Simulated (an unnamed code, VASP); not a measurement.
**In3As: VASP beside the unnamed code**

Aim: how closely do two programs agree when they are given the same cell, functional and k mesh? The cell is generated by rule, not measured, and may not be a known phase. The cell is taken from a series of runs on this material, whose earlier steps may have relaxed, scaled, displaced or heated it; both programs get it as it stands.

Calculated with the unnamed code; plane waves, with VASP 6.6.1 beside it; PBEsol.

The structure was built from a prototype and need not be the compound's stable phase.

**1. The structure**

Symmetry: Fm-3m, No. 225, cubic system. The conventional cell has a = 7.284 Å, b = 7.284 Å, c = 7.284 Å, α = 90.00°, β = 90.00°, γ = 90.00°. Nearest to As lie 8 In at 3.15 Å. Nearest to In lie 4 As at 3.15 Å and 4 In at 3.15 Å. Nearest to In lie 8 In at 3.15 Å. Farther neighbours are not listed.

Coordinates:

```xyz
4
Lattice="0.0000 3.6419 3.6419 3.6419 0.0000 3.6419 3.6419 3.6419 0.0000" Properties=species:S:1:pos:R:3 pbc="T T T"
As    0.0000    0.0000    0.0000
In    1.8209    1.8209    1.8209
In    5.4628    5.4628    5.4628
In    3.6419    3.6419    3.6419
```

**2. VASP: zone-centre phonons, PBEsol**

Second derivatives magnify differences that forces hide, and they need a tight electronic threshold.

Lines of VASP's logs that name or quote its potential files are left out.

Input file INCAR:

```
SYSTEM = In3As
PREC = Accurate
ENCUT = 500
EDIFF = 1E-08
NELM = 120
ISMEAR = 1
SIGMA = 0.15
LREAL = .FALSE.
ALGO = Normal
GGA = PS
NBANDS = 28
LORBIT = 11
LWAVE = .FALSE.
LCHARG = .FALSE.
ISIF = 2
IBRION = 8
LASPH = .TRUE.
GGA_COMPAT = .FALSE.
```

Input file POSCAR:

```
In3As
1.0
    0.0000000000      3.6418882994      3.6418882994
    3.6418882994      0.0000000000      3.6418882994
    3.6418882994      3.6418882994      0.0000000000
As In
1 3
Direct
    0.0000000000      0.0000000000      0.0000000000
    0.2500000000      0.2500000000      0.2500000000
    0.7500000000      0.7500000000      0.7500000000
    0.5000000000      0.5000000000      0.5000000000
```

Input file KPOINTS:

```
Automatic mesh
0
Gamma
10 10 10
0 0 0
```

Potentials, in the order of the species: As and In_d (PBE family, release 64).

Command:

```console
export OMP_NUM_THREADS=3
mpirun -np 1 vasp_std
```

Numbers of over 12 decimals in the logs are rounded to 6 here.

Log:

```text
[banner, memory and clock lines left out]
running    1 mpi-ranks, on    1 nodes
 distrk:  each k-point on    1 cores,    1 groups
 distr:  one band on    1 cores,    1 groups
 Offloading initialized ...    1 GPUs detected
 POSCAR found type information on POSCAR AsIn
 POSCAR found :  2 types and       4 ions
|                                                                             |
|               ----> ADVICE to this user running VASP <----                  |
|                                                                             |
|     You enforced a specific xc type in the INCAR file but a different       |
|     [... a line on the potential file left out ...]
|     I HOPE YOU KNOW WHAT YOU ARE DOING!                                     |
|                                                                             |

 LDA part: xc-table for (Slater+PW92), standard interpolation
 POSCAR, INCAR and KPOINTS ok, starting setup
 FFT: planning ... GRIDC
 FFT: planning ... GRID_SOFT
 FFT: planning ... GRID
 WAVECAR not read
 entering main loop
       N       E                     dE             d eps       ncg     rms          rms(c)
DAV:   1     0.383852230189E+03    0.38385E+03   -0.21136E+04  2632   0.202E+03
DAV:   2     0.217412850057E+02   -0.36211E+03   -0.35662E+03  2640   0.451E+02
DAV:   3    -0.124703465023E+02   -0.34212E+02   -0.33472E+02  3232   0.162E+02
DAV:   4    -0.137996617428E+02   -0.13293E+01   -0.13210E+01  3072   0.336E+01
DAV:   5    -0.138518465721E+02   -0.52185E-01   -0.52167E-01  3548   0.565E+00    0.475E+00
DAV:   6    -0.136689361918E+02    0.18291E+00   -0.56114E-01  3412   0.872E+00    0.257E+00
DAV:   7    -0.136536251291E+02    0.15311E-01   -0.10467E-01  3428   0.362E+00    0.680E-01
DAV:   8    -0.136501128975E+02    0.35122E-02   -0.80118E-03  4036   0.147E+00    0.285E-01
DAV:   9    -0.136493777480E+02    0.73515E-03   -0.14774E-03  3352   0.321E-01    0.813E-02
DAV:  10    -0.136493725398E+02    0.52082E-05   -0.98642E-05  3492   0.129E-01    0.330E-02
DAV:  11    -0.136493743332E+02   -0.17934E-05   -0.19804E-05  3360   0.494E-02    0.684E-03
DAV:  12    -0.136493727069E+02    0.16263E-05   -0.36595E-06  3328   0.266E-02    0.214E-03
DAV:  13    -0.136493728639E+02   -0.15696E-06   -0.19029E-07  3608   0.394E-03    0.127E-03
DAV:  14    -0.136493729159E+02   -0.51996E-07   -0.23262E-08  2124   0.140E-03    0.185E-04
DAV:  15    -0.136493728892E+02    0.26681E-07   -0.60821E-09  1632   0.854E-04    0.139E-04
DAV:  16    -0.136493728978E+02   -0.86193E-08   -0.15508E-09  1616   0.749E-04
   1 F= -.13649373E+02 E0= -.13649939E+02  d E =0.169935E-02
 Linear response reoptimize wavefunctions to high precision
DAV:   1    -0.136493728936E+02    0.42342E-08   -0.66744E-10  1600   0.322E-04
DAV:   2    -0.136493728936E+02   -0.41155E-10   -0.40925E-10  1592   0.216E-04
 Linear response DOF=            3
 Linear response progress:
  Degree of freedom:   1/  3
       N       E                     dE             d eps       ncg     rms          rms(c)
RMM:   1    -0.473640233227E-01   -0.47364E-01    0.73391E-02 10025   0.774E-01
RMM:   2    -0.451327113632E-01    0.22313E-02   -0.30611E-03  8086   0.289E-01    0.448E-02
RMM:   3    -0.453132992449E-01   -0.18059E-03   -0.51165E-04 10078   0.110E-01    0.214E-02
RMM:   4    -0.453536009055E-01   -0.40302E-04   -0.61057E-05  9769   0.401E-02    0.484E-03
RMM:   5    -0.453496171386E-01    0.39838E-05   -0.88294E-06 10719   0.156E-02    0.328E-03
RMM:   6    -0.453390994466E-01    0.10518E-04   -0.69693E-07  9993   0.386E-03    0.152E-03
RMM:   7    -0.453372407816E-01    0.18587E-05   -0.94441E-08 10642   0.136E-03    0.692E-04
RMM:   8    -0.453370500589E-01    0.19072E-06   -0.19340E-08 10328   0.555E-04    0.221E-04
RMM:   9    -0.453372088483E-01   -0.15879E-06   -0.47224E-08 10481   0.226E-04    0.106E-04
RMM:  10    -0.453372044987E-01    0.43496E-08   -0.14493E-08 11255   0.863E-05    0.316E-05
 first order change of Fermi-energy   0.24849E-03
 force on displaced ion       1 direction 1 :  -1.152   0.000   0.000
 Linear response progress:
  Degree of freedom:   2/  3
       N       E                     dE             d eps       ncg     rms          rms(c)
RMM:   1    -0.236651730052E+00   -0.23665E+00   -0.14247E-01 13371   0.383E+00
RMM:   2    -0.239027309677E+00   -0.23756E-02   -0.17974E-02 15888   0.923E-01    0.719E-02
RMM:   3    -0.239099519843E+00   -0.72210E-04   -0.18047E-03 16638   0.296E-01    0.268E-02
RMM:   4    -0.238985195071E+00    0.11432E-03   -0.17611E-04 17343   0.983E-02    0.200E-02
RMM:   5    -0.238969350588E+00    0.15844E-04   -0.32846E-05 17097   0.375E-02    0.879E-03
RMM:   6    -0.238955932033E+00    0.13419E-04   -0.58444E-06 17293   0.144E-02    0.148E-03
RMM:   7    -0.238950548371E+00    0.53837E-05    0.78382E-06 17336   0.486E-03    0.818E-04
RMM:   8    -0.238947971635E+00    0.25767E-05   -0.16723E-06 17729   0.193E-03    0.285E-04
RMM:   9    -0.238947221033E+00    0.75060E-06    0.13395E-06 18081   0.794E-04    0.130E-04
RMM:  10    -0.238946510372E+00    0.71066E-06    0.20627E-06 18746   0.375E-04    0.802E-05
RMM:  11    -0.238946645625E+00   -0.13525E-06    0.82300E-07 18843   0.204E-04    0.337E-05
RMM:  12    -0.238946566427E+00    0.79198E-07    0.50247E-07 18341   0.129E-04    0.379E-05
RMM:  13    -0.238946762132E+00   -0.19570E-06    0.41329E-07 17311   0.960E-05    0.287E-05
RMM:  14    -0.238946794887E+00   -0.32755E-07    0.87268E-08 18906   0.763E-05    0.331E-05
 first order change of Fermi-energy  -0.14740E-04
 force on displaced ion       2 direction 1 :  -2.262  -0.000  -0.000
 Linear response progress:
  Degree of freedom:   3/  3
       N       E                     dE             d eps       ncg     rms          rms(c)
RMM:   1    -0.236461871421E+00   -0.23646E+00   -0.13705E-01  7961   0.358E+00
RMM:   2    -0.239207176727E+00   -0.27453E-02   -0.18421E-02  9106   0.871E-01    0.726E-02
RMM:   3    -0.239285955093E+00   -0.78778E-04   -0.18222E-03  9831   0.286E-01    0.293E-02
RMM:   4    -0.239189705452E+00    0.96250E-04   -0.19126E-04 10121   0.909E-02    0.192E-02
RMM:   5    -0.239175476323E+00    0.14229E-04   -0.30473E-05 10107   0.361E-02    0.704E-03
RMM:   6    -0.239170428496E+00    0.50478E-05   -0.36576E-06 10177   0.119E-02    0.172E-03
RMM:   7    -0.239167993143E+00    0.24354E-05   -0.10310E-06 10099   0.448E-03    0.558E-04
RMM:   8    -0.239165186660E+00    0.28065E-05   -0.13489E-07 10454   0.172E-03    0.297E-04
RMM:   9    -0.239163354784E+00    0.18319E-05   -0.15836E-07 10599   0.719E-04    0.170E-04
RMM:  10    -0.239163338812E+00    0.15972E-07    0.19405E-08 11051   0.347E-04    0.100E-04
RMM:  11    -0.239163256796E+00    0.82016E-07    0.58024E-08 10767   0.187E-04    0.465E-05
RMM:  12    -0.239163236664E+00    0.20132E-07    0.34798E-08 10973   0.119E-04    0.370E-05
RMM:  13    -0.239163258100E+00   -0.21436E-07    0.26072E-08 11021   0.871E-05    0.594E-05
RMM:  14    -0.239163206438E+00    0.51663E-07    0.22449E-08 10482   0.711E-05    0.320E-05
RMM:  15    -0.239163184384E+00    0.22054E-07    0.13318E-08  9919   0.621E-05    0.186E-05
RMM:  16    -0.239163169623E+00    0.14761E-07   -0.65277E-09  9451   0.569E-05    0.917E-06
RMM:  17    -0.239163159723E+00    0.99003E-08   -0.84033E-09  9215   0.541E-05    0.317E-06
 first order change of Fermi-energy  -0.67141E-04
 force on displaced ion       4 direction 1 :  -2.381   0.000   0.000
 Linear response finished
```

From OUTCAR (step 2):

```text
ion  position               nearest neighbor table
   1  0.000  0.000  0.000-   2 3.15   3 3.15   3 3.15   3 3.15   3 3.15   2 3.15   2 3.15   2 3.15

  LATTYP: Found a face centered cubic cell.
 ALAT       =     7.2837765988

 Subroutine GETGRP returns: Found 48 space group operations
 (whereof 48 operations were pure point group operations)

The static configuration has the point symmetry O_h .

 Found     47 irreducible k-points:

   k-points           NKPTS =     47   k-points in BZ     NKDIM =     47   number of bands    NBANDS=     28

   dimension x,y,z NGX =    40 NGY =   40 NGZ =   40
   dimension x,y,z NGXF=    80 NGYF=   80 NGZF=   80

   ENCUT  =  500.0 eV  36.75 Ry    6.06 a.u.   9.39  9.39  9.39*2*pi/ulx,y,z

   NELECT =      44.0000    total number of electrons

 k-points in reciprocal lattice and weights: Automatic mesh
   0.00000000  0.00000000  0.00000000       0.001
   0.10000000  0.00000000  0.00000000       0.008
   0.20000000  0.00000000  0.00000000       0.008
   0.30000000  0.00000000  0.00000000       0.008
   0.40000000  0.00000000  0.00000000       0.008
   0.50000000  0.00000000  0.00000000       0.004
   0.10000000  0.10000000  0.00000000       0.006
   0.20000000  0.10000000  0.00000000       0.024
   0.30000000  0.10000000  0.00000000       0.024
[...]
-0.30000000  0.40000000  0.20000000       0.024
  -0.30000000  0.50000000  0.20000000       0.012

 average (electrostatic) potential at core
       1 -47.4725       2 -93.7744       3 -93.7744       4 -93.9584

  Total        0.0057145      0.0057145      0.0057145      0.0000000      0.0000000      0.0000000
  in kB        0.0947711      0.0947711      0.0947711      0.0000000      0.0000000      0.0000000
  external PRESSURE =       0.0947711 kB  Pullay stress =       0.0000000 kB

  energy-cutoff  :      500.00
  volume of cell :       96.61
      direct lattice vectors                 reciprocal lattice vectors
     0.000000000  3.641888299  3.641888299    -0.137291416  0.137291416  0.137291416
     3.641888299  0.000000000  3.641888299     0.137291416 -0.137291416  0.137291416
     3.641888299  3.641888299  0.000000000     0.137291416  0.137291416 -0.137291416

 POSITION                                       TOTAL-FORCE (eV/Angst)
 -----------------------------------------------------------------------------------
      0.00000      0.00000      0.00000         0.000000     -0.000000     -0.000000
      1.82094      1.82094      1.82094         0.000000      0.000000      0.000000
      5.46283      5.46283      5.46283        -0.000000     -0.000000     -0.000000
      3.64189      3.64189      3.64189         0.000000     -0.000000     -0.000000
 -----------------------------------------------------------------------------------
    total drift:                               -0.000000     -0.000000      0.000000

 Eigenvectors and eigenvalues of the dynamical matrix
 ----------------------------------------------------

   1 f  =    2.907923 THz    18.271017 2PiTHz   96.997857 cm-1    12.026196 meV
             X         Y         Z           dx          dy          dz
      0.000000  0.000000  0.000000     0.086448   -0.018174    0.280020
      1.820944  1.820944  1.820944    -0.136915    0.028784   -0.443492
      5.462832  5.462832  5.462832    -0.136915    0.028784   -0.443492
      3.641888  3.641888  3.641888     0.204248   -0.042940    0.661593

   2 f  =    2.907923 THz    18.271017 2PiTHz   96.997857 cm-1    12.026196 meV
             X         Y         Z           dx          dy          dz
      0.000000  0.000000  0.000000     0.058424    0.287752    0.000640
      1.820944  1.820944  1.820944    -0.092531   -0.455737   -0.001013
      5.462832  5.462832  5.462832    -0.092531   -0.455737   -0.001013
      3.641888  3.641888  3.641888     0.138035    0.679860    0.001511

   3 f  =    2.907923 THz    18.271017 2PiTHz   96.997857 cm-1    12.026196 meV
             X         Y         Z           dx          dy          dz
      0.000000  0.000000  0.000000     0.274460   -0.055529   -0.088336
      1.820944  1.820944  1.820944    -0.434686    0.087945    0.139905
      5.462832  5.462832  5.462832    -0.434686    0.087945    0.139905
      3.641888  3.641888  3.641888     0.648456   -0.131195   -0.208707

   4 f  =    2.428063 THz    15.255971 2PiTHz   80.991469 cm-1    10.041658 meV
             X         Y         Z           dx          dy          dz
      0.000000  0.000000  0.000000     0.000000   -0.000000   -0.000000
      1.820944  1.820944  1.820944    -0.290545   -0.183072    0.618117
      5.462832  5.462832  5.462832     0.290545    0.183072   -0.618117
      3.641888  3.641888  3.641888    -0.000000    0.000000   -0.000000

   5 f  =    2.428063 THz    15.255971 2PiTHz   80.991469 cm-1    10.041658 meV
             X         Y         Z           dx          dy          dz
      0.000000  0.000000  0.000000     0.000000    0.000000   -0.000000
      1.820944  1.820944  1.820944    -0.559563   -0.265050   -0.341523
      5.462832  5.462832  5.462832     0.559563    0.265050    0.341523
      3.641888  3.641888  3.641888    -0.000000    0.000000   -0.000000

   6 f  =    2.428063 THz    15.255971 2PiTHz   80.991469 cm-1    10.041658 meV
             X         Y         Z           dx          dy          dz
      0.000000  0.000000  0.000000     0.000000    0.000000   -0.000000
      1.820944  1.820944  1.820944    -0.320114    0.629471    0.035965
      5.462832  5.462832  5.462832     0.320114   -0.629471   -0.035965
      3.641888  3.641888  3.641888    -0.000000    0.000000   -0.000000

   7 f  =    2.025335 THz    12.725558 2PiTHz   67.557918 cm-1     8.376111 meV
             X         Y         Z           dx          dy          dz
      0.000000  0.000000  0.000000     0.107170    0.019271    0.852160
      1.820944  1.820944  1.820944    -0.012061   -0.002169   -0.095900
      5.462832  5.462832  5.462832    -0.012061   -0.002169   -0.095900
      3.641888  3.641888  3.641888    -0.061529   -0.011064   -0.489249

   8 f  =    2.025335 THz    12.725558 2PiTHz   67.557918 cm-1     8.376111 meV
             X         Y         Z           dx          dy          dz
      0.000000  0.000000  0.000000    -0.262490    0.817877    0.014515
      1.820944  1.820944  1.820944     0.029540   -0.092041   -0.001634
      5.462832  5.462832  5.462832     0.029540   -0.092041   -0.001634
      3.641888  3.641888  3.641888     0.150703   -0.469565   -0.008334

   9 f  =    2.025335 THz    12.725558 2PiTHz   67.557918 cm-1     8.376111 meV
             X         Y         Z           dx          dy          dz
      0.000000  0.000000  0.000000     0.810955    0.262184   -0.107917
      1.820944  1.820944  1.820944    -0.091262   -0.029505    0.012145
      5.462832  5.462832  5.462832    -0.091262   -0.029505    0.012145
      3.641888  3.641888  3.641888    -0.465591   -0.150527    0.061958

  10 f/i=    0.007920 THz     0.049762 2PiTHz    0.264180 cm-1     0.032754 meV
             X         Y         Z           dx          dy          dz
      0.000000  0.000000  0.000000    -0.398499    0.016988    0.129078
      1.820944  1.820944  1.820944    -0.497926    0.021227    0.161284
      5.462832  5.462832  5.462832    -0.497926    0.021227    0.161284
      3.641888  3.641888  3.641888    -0.498894    0.021268    0.161597

  11 f/i=    0.007920 THz     0.049762 2PiTHz    0.264180 cm-1     0.032754 meV
             X         Y         Z           dx          dy          dz
      0.000000  0.000000  0.000000     0.030672   -0.391692    0.146245
      1.820944  1.820944  1.820944     0.038325   -0.489421    0.182734
      5.462832  5.462832  5.462832     0.038325   -0.489421    0.182734
      3.641888  3.641888  3.641888     0.038400   -0.490373    0.183089

  12 f/i=    0.007920 THz     0.049762 2PiTHz    0.264180 cm-1     0.032754 meV
             X         Y         Z           dx          dy          dz
      0.000000  0.000000  0.000000     0.126527    0.148458    0.371083
      1.820944  1.820944  1.820944     0.158096    0.185499    0.463670
      5.462832  5.462832  5.462832     0.158096    0.185499    0.463670
      3.641888  3.641888  3.641888     0.158403    0.185859    0.464571

 ELASTIC MODULI CONTR FROM IONIC RELAXATION (kBar)
 Direction    XX          YY          ZZ          XY          YZ          ZX
 --------------------------------------------------------------------------------
 XX          -0.0000     -0.0000     -0.0000     -0.0000     -0.0000      0.0000
 YY          -0.0000     -0.0000     -0.0000     -0.0000     -0.0000     -0.0000
 ZZ          -0.0000     -0.0000     -0.0000     -0.0000     -0.0000      0.0000
 XY          -0.0000     -0.0000     -0.0000    -19.0033     -0.0000      0.0000
 YZ          -0.0000     -0.0000     -0.0000     -0.0000    -19.0033      0.0000
 ZX           0.0000     -0.0000      0.0000     -0.0000      0.0000    -19.0033
 --------------------------------------------------------------------------------
```

Energies printed during the response cycles are not total energies of the cell.

(Part 1 of 2 ends here.)

[Lines on the potential files, build, host, timing and source positions are cut from VASP's logs without a mark.]

[Logs are printed without paths, hosts, clocks, repeated set-up lines and the standing remarks that a program may print on its own settings, such as how far it seeks lower states.]

[Hosts, paths, dates, database ids (printed as entryN), source tags and the programs' standing remarks are cut or masked in the printed files.]

[VASP runs that did not converge can be left out without a line of their own.]
